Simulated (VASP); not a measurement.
**SiC in VASP: how settings move the PBE single point**

Aim: see what changed inputs do to the PBE single point of SiC built on the wurtzite prototype.

Program: VASP 6.6.1. PAW datasets, plane waves. Computed at 0 K without zero-point motion; spin polarisation is off.

**1. The structure to begin with**

The cell comes from an earlier relaxation with r2SCAN in another program, then strained, with the atoms relaxed again.

The symmetry is P6_3mc (No. 186, hexagonal); a = 3.075 Å, c = 5.048 Å in the conventional setting, 10.34 Å³ an atom. Near Si stand 4 C at 1.88–1.90 Å; near C stand 4 Si at 1.88–1.90 Å.

Coordinates:

```xyz
4
Lattice="3.0754 0.0000 0.0000 -1.5377 2.6633 0.0000 0.0000 0.0000 5.0481" Properties=species:S:1:pos:R:3 pbc="T T T"
Si    0.0000    1.7756   -0.0021
Si    1.5377    0.8878    2.5220
C     0.0000    1.7756    1.8951
C     1.5377    0.8878    4.4192
```

**2. Baseline**

Input file INCAR:

```
ENCUT = 520.000000
SIGMA = 0.020000
EDIFF = 1.00e-07
GGA = PE
PREC = Accurate
IBRION = -1
ISIF = 2
ISMEAR = -1
NBANDS = 16
NELM = 120
NSW = 0
LASPH = .TRUE.
LCHARG = .FALSE.
LWAVE = .FALSE.
LREAL = .FALSE.
```

Input file KPOINTS:

```
KPOINTS created by Atomic Simulation Environment
0
Gamma
12 12 6
0 0 0
```

Input file POSCAR:

```
Si C
 1.0000000000000000
     3.0753562392093943    0.0000000000000000   -0.0000000000000000
    -1.5376781196046971    2.6633366288423082    0.0000000000000000
    -0.0000000000000000    0.0000000000000000    5.0481080910129448
 Si  C
   2   2
Cartesian
 -0.0000000000000001  1.7755577525615387 -0.0020616419070018
  1.5376781196046969  0.8877788762807693  2.5219924035994703
 -0.0000000000000001  1.7755577525615387  1.8951021760368558
  1.5376781196046969  0.8877788762807693  4.4191562215433278
```

A file KPOINTS_OPT adds named points for the levels; it doesn't enter the self-consistent loop.

Potentials: the recommended PBE PAW datasets, 16 valence electrons.

Run with:

```console
$ mpirun -np 1 vasp_std
```

The closing lines of the self-consistent loop in OSZICAR:

```text
DAV:  12    -0.301031058358E+02   -0.10794E-05   -0.66265E-06  3088   0.163E-02    0.404E-03
DAV:  13    -0.301031063716E+02   -0.53584E-06   -0.48612E-07  3080   0.456E-03    0.252E-03
DAV:  14    -0.301031063777E+02   -0.61100E-08   -0.29061E-08  1832   0.115E-03
   1 F= -.30103106E+02 E0= -.30103106E+02  d E =-.294199E-11
```

Run time: 28 s. Hardware: 1 MPI rank of Intel Xeon Platinum 8488C, shared host; peak memory 0.2 GiB.

It gives: energy (σ→0) -30.1031 eV, pressure 3.45 GPa, gap on the mesh 2.27 eV.

**3. Try 1**

Input file INCAR:

```
SIGMA = 0.020000
EDIFF = 1.00e-07
GGA = PE
PREC = Accurate
IBRION = -1
ISIF = 2
ISMEAR = -1
NBANDS = 16
NSW = 0
LASPH = .TRUE.
LCHARG = .FALSE.
LWAVE = .FALSE.
LREAL = .FALSE.
ENCUT = 800
NELECT = 15.9
NELM = 89
```

KPOINTS is that of step 2.

POSCAR is that of step 2.

Run with:

```console
$ mpirun -np 1 vasp_std
```

Printed to the terminal (iteration lines stand in OSZICAR):

```text
POSCAR found type information on POSCAR SiC
 POSCAR found :  2 types and       4 ions
 LDA part: xc-table for (Slater+PW92), standard interpolation
 POSCAR, INCAR and KPOINTS ok, starting setup
 FFT: planning ... GRIDC
 FFT: planning ... GRID_SOFT
 FFT: planning ... GRID
 WAVECAR not read
 entering main loop
 the old and the new charge density differ
    0.123E+01
```

OSZICAR:

```text
N       E                     dE             d eps       ncg     rms          rms(c)
DAV:   1     0.389884267531E+02    0.38988E+02   -0.86693E+03  2432   0.118E+03
DAV:   2    -0.310414111910E+02   -0.70030E+02   -0.63098E+02  3464   0.183E+02
DAV:   3    -0.344019851162E+02   -0.33606E+01   -0.33355E+01  3312   0.362E+01
DAV:   4    -0.344279683459E+02   -0.25983E-01   -0.25978E-01  2760   0.386E+00
DAV:   5    -0.344282077478E+02   -0.23940E-03   -0.23940E-03  3320   0.359E-01    0.123E+01
DAV:   6    -0.310111248744E+02    0.34171E+01   -0.60388E+00  3064   0.151E+01    0.557E+00
DAV:   7    -0.309384314937E+02    0.72693E-01   -0.10676E+00  3448   0.604E+00    0.243E+00
DAV:   8    -0.309231942880E+02    0.15237E-01   -0.45937E-02  2816   0.138E+00    0.607E-01
DAV:   9    -0.309216566256E+02    0.15377E-02   -0.75000E-03  3152   0.587E-01    0.120E-01
DAV:  10    -0.309219630764E+02   -0.30645E-03   -0.95207E-04  2872   0.180E-01    0.546E-02
DAV:  11    -0.309219888561E+02   -0.25780E-04   -0.83968E-05  2856   0.662E-02    0.123E-02
DAV:  12    -0.309219900147E+02   -0.11586E-05   -0.57802E-06  3168   0.154E-02    0.342E-03
DAV:  13    -0.309219904948E+02   -0.48016E-06   -0.46691E-07  2992   0.452E-03    0.262E-03
DAV:  14    -0.309219904975E+02   -0.27060E-08   -0.24345E-08  1728   0.106E-03
   1 F= -.30921990E+02 E0= -.30921698E+02  d E =-.584255E-03
```

Parts of OUTCAR:

```text
k-points           NKPTS =     76   k-points in BZ     NKDIM =     76   number of bands    NBANDS=     16

   NELECT =      15.9000    total number of electrons

   dimension x,y,z NGX =    28 NGY =   28 NGZ =   48
   dimension x,y,z NGXF=    56 NGYF=   56 NGZF=   96

  energy-cutoff  :      800.00
  volume of cell :       41.35
      direct lattice vectors                 reciprocal lattice vectors
     3.075356239  0.000000000  0.000000000     0.325165582  0.187734436  0.000000000
    -1.537678120  2.663336629  0.000000000     0.000000000  0.375468872  0.000000000
     0.000000000  0.000000000  5.048108091     0.000000000  0.000000000  0.198094015

 k-points in reciprocal lattice and weights: KPOINTS created by Atomic Simulation Env
   0.00000000  0.00000000  0.00000000       0.001
   0.08333333  0.00000000  0.00000000       0.007
   0.16666667  0.00000000  0.00000000       0.007
   0.25000000  0.00000000  0.00000000       0.007
   0.33333333  0.00000000  0.00000000       0.007
   0.41666667  0.00000000  0.00000000       0.007
   0.50000000  0.00000000  0.00000000       0.003
   0.08333333  0.08333333  0.00000000       0.007
[... 68 more k-points ...]

 E-fermi :   7.8942

 k-point     1 :       0.0000    0.0000    0.0000
  band No.  band energies     occupation
      1      -7.3097      2.00000
      2      -3.7607      2.00000
      3      -0.4229      2.00000
      4       6.9200      2.00000
      5       6.9200      2.00000
      6       8.1233      0.00002
      7       8.2269      0.00000
      8       8.2269      0.00000
      9      13.0800      0.00000
     10      14.4733      0.00000
     11      14.9551      0.00000
     12      14.9551      0.00000
     13      16.0234      0.00000
     14      17.2356      0.00000
     15      17.2356      0.00000
     16      19.5965      0.00000

 k-point     2 :       0.0833    0.0000    0.0000
  band No.  band energies     occupation
      1      -7.1894      2.00000
      2      -3.6581      2.00000
      3      -0.3120      2.00000
      4       6.2413      2.00000
      5       6.7110      2.00000
      6       7.7676      1.99644
      7       8.0463      0.00100
      8       8.1604      0.00000
      9      13.4870      0.00000
     10      14.4762      0.00000
     11      14.9598      0.00000
     12      15.2053      0.00000
     13      16.2006      0.00000
     14      16.9702      0.00000
     15      17.5373      0.00000
     16      18.6961      0.00000

 k-point     3 :       0.1667    0.0000    0.0000
  band No.  band energies     occupation
      1      -6.8315      2.00000
      2      -3.3594      2.00000
      3       0.0114      2.00000
      4       4.7614      2.00000
      5       6.2376      2.00000
      6       6.6579      2.00000
      7       7.7666      1.99662
      8       7.9412      0.17466
      9      13.1634      0.00000
     10      15.0361      0.00000
     11      15.3921      0.00000
     12      15.5754      0.00000
     13      15.7404      0.00000
     14      17.3630      0.00000
     15      17.8454      0.00000
     16      18.1938      0.00000

[... the tables of k-points 4 to 76 left out ...]

  Total       -0.2601115     -0.2601115     -0.3016532      0.0000000      0.0000000      0.0000000
  in kB      -10.0790596    -10.0790596    -11.6887600      0.0000000      0.0000000      0.0000000
  external PRESSURE =     -10.6156264 kB  Pullay stress =       0.0000000 kB

 POSITION                                       TOTAL-FORCE (eV/Angst)
 -----------------------------------------------------------------------------------
      0.00000      1.77556      5.04605         0.000000     -0.000000      0.060272
      1.53768      0.88778      2.52199        -0.000000      0.000000      0.060272
      0.00000      1.77556      1.89510        -0.000000      0.000000     -0.060272
      1.53768      0.88778      4.41916         0.000000     -0.000000     -0.060272
 -----------------------------------------------------------------------------------
    total drift:                                0.000000      0.000000     -0.000168

  FREE ENERGIE OF THE ION-ELECTRON SYSTEM (eV)
  ---------------------------------------------------
  free  energy   TOTEN  =       -30.9219904975 eV

  energy  without entropy=      -30.9214062430  energy(sigma->0) =      -30.92169837
```

It took 55 s on 1 MPI rank of Intel Xeon Platinum 8488C, shared host; peak memory 0.23 GiB.

Changed: ENCUT = 800, NELECT = 15.9, NELM = 89. VASP runs to the end. Its total energy is on another scale than the reference's; the pressure goes from 3.5 to -1.1 GPa. The pressure of a charged cell depends on the background and is no physical response. The cell is charged, with a uniform background to balance it.

**4. Try 2**

Input file INCAR:

```
ENCUT = 520.000000
SIGMA = 0.020000
EDIFF = 1.00e-07
PREC = Accurate
IBRION = -1
ISIF = 2
ISMEAR = -1
NBANDS = 16
NSW = 0
LASPH = .TRUE.
LCHARG = .FALSE.
LWAVE = .FALSE.
LREAL = .FALSE.
METAGGA = M06L
NELM = 56
```

KPOINTS is that of step 2.

POSCAR is that of step 2.

Run with:

```console
$ mpirun -np 1 vasp_std
```

Printed to the terminal (iteration lines stand in OSZICAR):

```text
POSCAR found type information on POSCAR SiC
 POSCAR found :  2 types and       4 ions
 -----------------------------------------------------------------------------
|                                                                             |
|                                                                             |
|     You enforced a specific xc type in the INCAR file but a different       |
|     I HOPE YOU KNOW WHAT YOU ARE DOING!                                     |
|                                                                             |
 -----------------------------------------------------------------------------

 LDA part: xc-table for (None), standard interpolation
 POSCAR, INCAR and KPOINTS ok, starting setup
 FFT: planning ... GRIDC
 FFT: planning ... GRID_SOFT
 FFT: planning ... GRID
 WAVECAR not read
 entering main loop
 -----------------------------------------------------------------------------
|                                                                             |
|           W    W    AA    RRRRR   N    N  II  N    N   GGGG   !!!           |
|           W    W   A  A   R    R  NN   N  II  NN   N  G    G  !!!           |
|           W    W  A    A  R    R  N N  N  II  N N  N  G       !!!           |
|           W WW W  AAAAAA  RRRRR   N  N N  II  N  N N  G  GGG   !            |
|           WW  WW  A    A  R   R   N   NN  II  N   NN  G    G                |
|           W    W  A    A  R    R  N    N  II  N    N   GGGG   !!!           |
|                                                                             |
|     The electronic self-consistency was not achieved in the given           |
|     number of steps (NELM). The forces and other quantities evaluated       |
|     might not be reliable so examine the results carefully. If you find     |
|     spurious results, we suggest increasing NELM, if you were close to      |
|     convergence or switching to a different ALGO or adjusting the           |
|     density mixing parameters otherwise.                                    |
|                                                                             |
 -----------------------------------------------------------------------------
```

OSZICAR:

```text
N       E                     dE             d eps       ncg     rms          rms(c)
DAV:   1     0.660458219116E+07    0.66046E+07   -0.60806E+08  2472   0.356E+08
DAV:   2    -0.114185128359E+08   -0.18023E+08   -0.13732E+08  4864   0.655E+07
DAV:   3    -0.118881306873E+09   -0.10746E+09   -0.10294E+09  4864   0.948E+07
DAV:   4    -0.229495440470E+09   -0.11061E+09   -0.10930E+09  4864   0.256E+08
DAV:   5    -0.275950871187E+09   -0.46455E+08   -0.45229E+08  4864   0.149E+08    0.161E+02
DAV:   6     0.179166334440E+03    0.27595E+09   -0.41738E+04  3624   0.128E+03    0.348E+02
DAV:   7    -0.217400851543E+05   -0.21919E+05   -0.21313E+05  4864   0.703E+02    0.941E+01
DAV:   8     0.225015208211E+03    0.21965E+05   -0.35964E+04  3848   0.116E+03    0.180E+02
DAV:   9    -0.514502069567E+05   -0.51675E+05   -0.51004E+05  4232   0.182E+03    0.108E+02
DAV:  10     0.277421039596E+03    0.51728E+05   -0.32670E+04  4256   0.113E+03    0.242E+02
[... 36 lines left out ...]
DAV:  47    -0.881900564317E+03   -0.13610E+04   -0.80923E+03  4520   0.499E+02    0.710E+01
DAV:  48    -0.550665139402E+02    0.82683E+03   -0.17435E+04  2480   0.107E+03    0.575E+01
DAV:  49    -0.467865769005E+05   -0.46732E+05   -0.45230E+05  3880   0.112E+03    0.109E+02
DAV:  50     0.640206573713E+03    0.47427E+05   -0.28324E+04  3112   0.133E+03    0.741E+01
DAV:  51    -0.296508748842E+02   -0.66986E+03   -0.59506E+03  4280   0.414E+02    0.628E+01
DAV:  52    -0.168974403772E+05   -0.16868E+05   -0.16196E+05  4272   0.458E+02    0.104E+02
DAV:  53     0.615186288642E+03    0.17513E+05   -0.29692E+04  3088   0.134E+03    0.112E+02
DAV:  54    -0.356024889855E+02   -0.65079E+03   -0.58524E+03  4208   0.415E+02    0.600E+01
DAV:  55    -0.211912014710E+05   -0.21156E+05   -0.20420E+05  4320   0.551E+02    0.102E+02
DAV:  56     0.602242560898E+03    0.21793E+05   -0.29643E+04  3192   0.133E+03
   1 F= 0.60224256E+03 E0= 0.60224355E+03  d E =-.197422E-02
```

Parts of OUTCAR:

```text
k-points           NKPTS =     76   k-points in BZ     NKDIM =     76   number of bands    NBANDS=     16

   NELECT =      16.0000    total number of electrons

   dimension x,y,z NGX =    24 NGY =   24 NGZ =   40
   dimension x,y,z NGXF=    48 NGYF=   48 NGZF=   80

  energy-cutoff  :      520.00
  volume of cell :       41.35
      direct lattice vectors                 reciprocal lattice vectors
     3.075356239  0.000000000  0.000000000     0.325165582  0.187734436  0.000000000
    -1.537678120  2.663336629  0.000000000     0.000000000  0.375468872  0.000000000
     0.000000000  0.000000000  5.048108091     0.000000000  0.000000000  0.198094015

 k-points in reciprocal lattice and weights: KPOINTS created by Atomic Simulation Env
   0.00000000  0.00000000  0.00000000       0.001
   0.08333333  0.00000000  0.00000000       0.007
   0.16666667  0.00000000  0.00000000       0.007
   0.25000000  0.00000000  0.00000000       0.007
   0.33333333  0.00000000  0.00000000       0.007
   0.41666667  0.00000000  0.00000000       0.007
   0.50000000  0.00000000  0.00000000       0.003
   0.08333333  0.08333333  0.00000000       0.007
[... 68 more k-points ...]

 E-fermi :  53.8978

 k-point     1 :       0.0000    0.0000    0.0000
  band No.  band energies     occupation
      1      30.4225      2.00000
      2      35.9723      2.00000
      3      38.7472      2.00000
      4      42.4110      2.00000
      5      44.9837      2.00000
      6      50.0502      2.00000
      7      53.5276      2.00000
      8      57.1725      0.00000
      9      59.1500      0.00000
     10      59.8404      0.00000
     11      62.5156      0.00000
     12      64.1527      0.00000
     13      67.1767      0.00000
     14      69.7803      0.00000
     15      73.5983      0.00000
     16      78.6537      0.00000

 k-point     2 :       0.0833    0.0000    0.0000
  band No.  band energies     occupation
      1      31.3167      2.00000
      2      35.3346      2.00000
      3      39.6309      2.00000
      4      43.5434      2.00000
      5      46.1100      2.00000
      6      49.4575      2.00000
      7      51.6527      2.00000
      8      53.9335      0.28789
      9      57.9192      0.00000
     10      59.2516      0.00000
     11      61.8229      0.00000
     12      65.7365      0.00000
     13      68.8726      0.00000
     14      69.7003      0.00000
     15      72.1501      0.00000
     16      77.5383      0.00000

 k-point     3 :       0.1667    0.0000    0.0000
  band No.  band energies     occupation
      1      30.1596      2.00000
      2      33.3855      2.00000
      3      38.4363      2.00000
      4      43.3110      2.00000
      5      44.3825      2.00000
      6      46.9339      2.00000
      7      50.4498      2.00000
      8      52.9898      2.00000
      9      57.1473      0.00000
     10      58.7880      0.00000
     11      62.7149      0.00000
     12      65.9201      0.00000
     13      68.4753      0.00000
     14      72.2858      0.00000
     15      73.2664      0.00000
     16      76.9981      0.00000

[... the tables of k-points 4 to 76 left out ...]

  Total      363.2752763    363.2752763    387.4169146      0.0000000      0.0000000      0.0000000
  in kB    14076.5519157  14076.5519157  15012.0161415      0.0000000      0.0000000      0.0000000
  external PRESSURE =   14388.3733243 kB  Pullay stress =       0.0000000 kB

 POSITION                                       TOTAL-FORCE (eV/Angst)
 -----------------------------------------------------------------------------------
      0.00000      1.77556      5.04605        -0.000000      0.000000     26.094375
      1.53768      0.88778      2.52199        -0.000000      0.000000     26.094375
      0.00000      1.77556      1.89510         0.000000      0.000000    -26.094375
      1.53768      0.88778      4.41916         0.000000      0.000000    -26.094375
 -----------------------------------------------------------------------------------
    total drift:                               -0.000000     -0.000000   -109.520109

  FREE ENERGIE OF THE ION-ELECTRON SYSTEM (eV)
  ---------------------------------------------------
  free  energy   TOTEN  =       602.2425608977 eV

  energy  without entropy=      602.2445351226  energy(sigma->0) =      602.24354801
```

Wall time 7.4 min (1 MPI rank of Intel Xeon Platinum 8488C, shared host); peak memory 0.19 GiB.

Changed: METAGGA = M06L, NELM = 56. It does not converge. The functional is now M06-L, on datasets made with PBE.

(Part 1 of 2 ends here.)
